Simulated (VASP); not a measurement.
VASP runs on Al₃Sc (L1_2) share one base input (PBE GGA, plane waves, VASP's PBE PAW potentials (set 64)) and change the settings named in each case.

POSCAR:
```
Al3Sc
8.20
  0.5000000000   0.0000000000   0.0000000000
  0.0000000000   0.5000000000   0.0000000000
  0.0000000000   0.0000000000   0.5000000000
Sc Al
1 3
direct
  0.0000000000   0.0000000000   0.0000000000
  0.0000000000   0.5000000000   0.5000000000
  0.5000000000   0.0000000000   0.5000000000
  0.5000000000   0.5000000000   0.0000000000
```

### INCAR
```
SYSTEM=Al3Sc
PREC=Accurate; ENCUT=550; LREAL=F
LASPH=T
EDIFF=1E-7; NELM=100; ALGO=Normal
LMAXMIX=4
ISMEAR=1; SIGMA=0.1
GGA=PE
ISIF=2
LWAVE=F; LCHARG=F
```

KPOINTS:
```
Regular mesh
0
G
  6 6 6
```

POTCAR, in this order: Sc_sv Al (PBE.64 set). Program: vasp_std.

| change | P (GPa) | electronic steps |
|---|---|---|
| base run | 0.24 | 14 |
| NBANDS = 11, NEDOS = 601 | 0.23 | 14 |
| NBANDS = 12, NEDOS = 601 | 0.24 | 16 |
| NBANDS = 14, NEDOS = 601 | 0.24 | 14 |
| NBANDS = 18, NEDOS = 601 | 0.23 | 14 |
| NBANDS = 26, NEDOS = 601 | 0.23 | 14 |
| NBANDS = 42, NEDOS = 601 | 0.23 | 14 |
| NBANDS = 74, NEDOS = 601 | 0.24 | 14 |
| NBANDS = 138, NEDOS = 601 | 0.24 | 13 |

The compound is Al3Sc in the L1_2 structure. The cell was not relaxed at this level.
